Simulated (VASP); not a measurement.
All values below come from PBE GGA, VASP's PBE PAW potentials (set 64) (plane waves; VASP 6.6.1).

The input files of a VASP run:

**INCAR**
```
GGA=PE   ! PBE
ISIF=2
LMAXMIX=6
SYSTEM=TaS2
LWAVE=.FALSE.
ISMEAR=-1
LCHARG=.FALSE.
NELM=100   ! most electronic steps
SIGMA=0.05
ENCUT=300   ! plane-wave cut-off (eV)
LASPH=.TRUE.   ! aspherical one-centre terms
LREAL=.FALSE.   ! projection in real space or not
EDIFF=1E-6   ! SCF stop (eV)
ALGO=Normal
PREC=Accurate
```

**POSCAR**
```
TaS2
1
    3.5210140000     0.0000000000     0.0000000000
   -1.7605060000     3.0492870000     0.0000000000
    0.0000000000     0.0000000000    16.9203150000
Ta S
1 2
Direct
  0.0000000000   0.0000000000   0.5000000000
  0.3333330000   0.6666670000   0.5862960000
  0.6666670000   0.3333330000   0.4137040000
```

**KPOINTS**
```
Automatic mesh
0
Gamma
6 6 1
0 0 0
```

POTCAR, in this order: Ta_pv S (PBE.64 set). Program: vasp_std.

Problem. What will the output report for the number of irreducible k-points (NKPTS), largest plane-wave count, number of space-group operations, FFT grid (NGX, NGY, NGZ)?

Solution. 
number of irreducible k-points (NKPTS): 7
largest plane-wave count: 2175
number of space-group operations: 12
FFT grid (NGX, NGY, NGZ): 20 × 20 × 96

The cell is a sheet with vacuum, built from a generated structure.
